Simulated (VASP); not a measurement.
Level of theory: PBEsol GGA, VASP's PBE PAW potentials (set 64) (plane waves; VASP).

A VASP calculation is set up with these files.

**POSCAR**
```
MoSe2
1
    3.2688576282     0.0000000000     0.0000000000
   -1.6344288141     2.8309136461     0.0000000000
    0.0000000000     0.0000000000     7.2546463287
Mo Se
1 2
Direct
  0.0000000000   0.0000000000   0.0000000000
  0.3333330000   0.6666670000   0.2295927398
  0.3333330000   0.6666670000   0.7704072602
```

File KPOINTS:
```
Automatic mesh
0
Gamma
9 9 4
0 0 0
```

**INCAR**
```
! general
SYSTEM  = MoSe2
PREC    = Accurate
ENCUT   = 400
LREAL   = .FALSE.
LASPH   = .TRUE.

! electronic loop
EDIFF   = 1E-7   ! SCF stop (eV)
NELM    = 100   ! most electronic steps
ALGO    = Normal
LMAXMIX = 4   ! l cut-off of mixed one-centre charges

! smearing
ISMEAR  = -5

! functional
GGA     = PS   ! PBEsol

! ions
ISIF    = 2

! output
LWAVE   = .FALSE.
LCHARG  = .TRUE.
LORBIT  = 11   ! lm-projected
NEDOS   = 601   ! DOS grid
```

POTCAR, in this order: Mo_sv Se (PBE.64 set). Program: vasp_std.

Output

File OUTCAR:
```
 ion  position               nearest neighbor table
   1  0.000  0.000  0.000-   2 2.52   3 2.52   2 2.52   3 2.52   2 2.52   3 2.52
   2  0.333  0.667  0.230-   1 2.52   1 2.52   1 2.52
   3  0.333  0.667  0.770-   1 2.52   1 2.52   1 2.52
  LATTYP: Found a hexagonal cell.
 ALAT       =     3.2688576282
 C/A-ratio  =     2.2193215961
 Subroutine PRICEL returns:
 Original cell was already a primitive cell.
 Subroutine GETGRP returns: Found 12 space group operations
The static configuration has the point symmetry D_3h.
The dynamic configuration has the point symmetry D_3h.
 Subroutine INISYM returns: Found 12 space group operations
 Subroutine IBZKPT returns following result:
 Found     36 irreducible k-points:

 Following reciprocal coordinates:
            Coordinates               Weight
  0.000000  0.000000  0.000000      1.000000
  0.111111  0.000000  0.000000      6.000000
  0.222222  0.000000  0.000000      6.000000
  0.333333  0.000000  0.000000      6.000000
  0.444444  0.000000  0.000000      6.000000
  0.111111  0.111111  0.000000      6.000000
  0.222222  0.111111  0.000000     12.000000
  0.333333  0.111111  0.000000     12.000000
  0.444444  0.111111  0.000000      6.000000
  0.222222  0.222222  0.000000      6.000000
  0.333333  0.222222  0.000000     12.000000
  0.333333  0.333333  0.000000      2.000000
  0.000000  0.000000  0.250000      2.000000
  0.111111  0.000000  0.250000     12.000000
  0.222222  0.000000  0.250000     12.000000
  0.333333  0.000000  0.250000     12.000000
  0.444444  0.000000  0.250000     12.000000
  0.111111  0.111111  0.250000     12.000000
  0.222222  0.111111  0.250000     24.000000
  0.333333  0.111111  0.250000     24.000000
  0.444444  0.111111  0.250000     12.000000
  0.222222  0.222222  0.250000     12.000000
  0.333333  0.222222  0.250000     24.000000
  0.333333  0.333333  0.250000      4.000000
  0.000000  0.000000  0.500000      1.000000
  0.111111  0.000000  0.500000      6.000000
  0.222222  0.000000  0.500000      6.000000
  0.333333  0.000000  0.500000      6.000000
  0.444444  0.000000  0.500000      6.000000
  0.111111  0.111111  0.500000      6.000000
  0.222222  0.111111  0.500000     12.000000
  0.333333  0.111111  0.500000     12.000000
  0.444444  0.111111  0.500000      6.000000
  0.222222  0.222222  0.500000      6.000000
  0.333333  0.222222  0.500000     12.000000
  0.333333  0.333333  0.500000      2.000000
   k-points           NKPTS =     36   k-points in BZ     NKDIM =     36   number of bands    NBANDS=     17
   number of dos      NEDOS =    601   number of ions     NIONS =      3
   total plane-waves  NPLWV =  27648
   dimension x,y,z NGX =    24 NGY =   24 NGZ =   48
   dimension x,y,z NGXF=    48 NGYF=   48 NGZF=   96
   ions per type =               1   2
   PREC   = accura    normal or accurate (medium, high low for compatibility)
   ISTART =      0    job   : 0-new  1-cont  2-samecut
   ICHARG =      2    charge: 1-file 2-atom 10-const
   ISPIN  =      1    spin polarized calculation?
   LNONCOLLINEAR =      F non collinear calculations
   LSORBIT =      F    spin-orbit coupling
   INIWAV =      1    electr: 0-lowe 1-rand  2-diag
   ENCUT  =  400.0 eV  29.40 Ry    5.42 a.u.   5.33  5.33 11.83*2*pi/ulx,y,z
   NELM   =    100;   NELMIN=  2; NELMDL= -5     # of ELM steps
   EDIFF  = 0.1E-06   stopping-criterion for ELM
   LREAL  =      F    real-space projection
   NLSPLINE    = F    spline interpolate recip. space projectors
   LMAXMIX     =    4 max onsite mixed and CHGCAR
   VOSKOWN=      0    Vosko Wilk Nusair interpolation
   EDIFFG = 0.1E-05   stopping-criterion for IOM
...
```

OSZICAR:
```
       N       E                     dE             d eps       ncg     rms          rms(c)
DAV:   1     0.142365979601E+03    0.14237E+03   -0.11872E+04  1360   0.116E+03
DAV:   2    -0.174310338939E+02   -0.15980E+03   -0.15734E+03  1627   0.295E+02
DAV:   3    -0.225961565309E+02   -0.51651E+01   -0.51225E+01  1530   0.492E+01
DAV:   4    -0.226640846717E+02   -0.67928E-01   -0.67447E-01  1496   0.500E+00
DAV:   5    -0.226647989386E+02   -0.71427E-03   -0.71410E-03  1511   0.498E-01    0.193E+01
DAV:   6    -0.219663769358E+02    0.69842E+00   -0.84915E+00  1336   0.188E+01    0.535E+00
DAV:   7    -0.217153972378E+02    0.25098E+00   -0.41848E+00  1313   0.116E+01    0.474E+00
DAV:   8    -0.215913396408E+02    0.12406E+00   -0.57656E-01  1304   0.495E+00    0.112E+00
DAV:   9    -0.215902614939E+02    0.10781E-02   -0.35936E-02  1394   0.115E+00    0.539E-01
DAV:  10    -0.215896399677E+02    0.62153E-03   -0.73462E-03  1247   0.653E-01    0.667E-02
DAV:  11    -0.215898143811E+02   -0.17441E-03   -0.39089E-04  1540   0.138E-01    0.440E-02
DAV:  12    -0.215898965175E+02   -0.82136E-04   -0.91030E-05  1455   0.618E-02    0.287E-02
DAV:  13    -0.215899244119E+02   -0.27894E-04   -0.55658E-05  1273   0.387E-02    0.802E-03
DAV:  14    -0.215899270428E+02   -0.26309E-05   -0.54894E-06  1562   0.135E-02    0.422E-03
DAV:  15    -0.215899272239E+02   -0.18117E-06   -0.34495E-07  1406   0.328E-03    0.259E-03
DAV:  16    -0.215899272508E+02   -0.26888E-07   -0.81413E-08   858   0.175E-03
   1 F= -.21589927E+02 E0= -.21589927E+02  d E =0.000000E+00
```

OUTCAR:
```
------------------------ aborting loop because EDIFF is reached ----------------------------------------
  FORCE on cell =-STRESS in cart. coord.  units (eV):
  Direction    XX          YY          ZZ          XY          YZ          ZX
  --------------------------------------------------------------------------------------
  Total       -0.0513673     -0.0513673      0.0362099      0.0000000      0.0000000      0.0000000
  in kB       -1.2259088     -1.2259087      0.8641688      0.0000000      0.0000000      0.0000000
  external PRESSURE =      -0.5292162 kB  Pullay stress =       0.0000000 kB
  volume of cell :       67.13
      direct lattice vectors                 reciprocal lattice vectors
     3.268857628  0.000000000  0.000000000     0.305917269  0.176621424  0.000000000
    -1.634428814  2.830913646  0.000000000     0.000000000  0.353242848  0.000000000
     0.000000000  0.000000000  7.254646329     0.000000000  0.000000000  0.137842695
 POSITION                                       TOTAL-FORCE (eV/Angst)
 -----------------------------------------------------------------------------------
      0.00000      0.00000      0.00000        -0.000000      0.000000      0.000000
     -0.00000      1.88728      1.66561         0.000000      0.000000     -0.010433
     -0.00000      1.88728      5.58903         0.000000      0.000000      0.010433
 -----------------------------------------------------------------------------------
    total drift:                                0.001054     -0.000610      0.000000
  FREE ENERGIE OF THE ION-ELECTRON SYSTEM (eV)
  ---------------------------------------------------
  free  energy   TOTEN  =       -21.5899272508 eV

  energy  without entropy=      -21.5899272508  energy(sigma->0) =      -21.58992725

 total charge

# of ion       s       p       d       tot
------------------------------------------
    1        2.280   6.193   3.975  12.448
    2        1.479   2.329   0.065   3.873
    3        1.479   2.329   0.065   3.873
--------------------------------------------------
tot          5.238  10.850   4.106  20.194
```
(Selected blocks of OUTCAR.)

Without a dispersion term in the relaxation, distances and binding between the weakly bound layers, chains or molecules are unreliable, and so is what depends on them.

The structure comes from a computed database's MoSe2 entry (P-6m2); how it stands against other phases isn't given here. It was relaxed first, which changed the volume by -60 %.
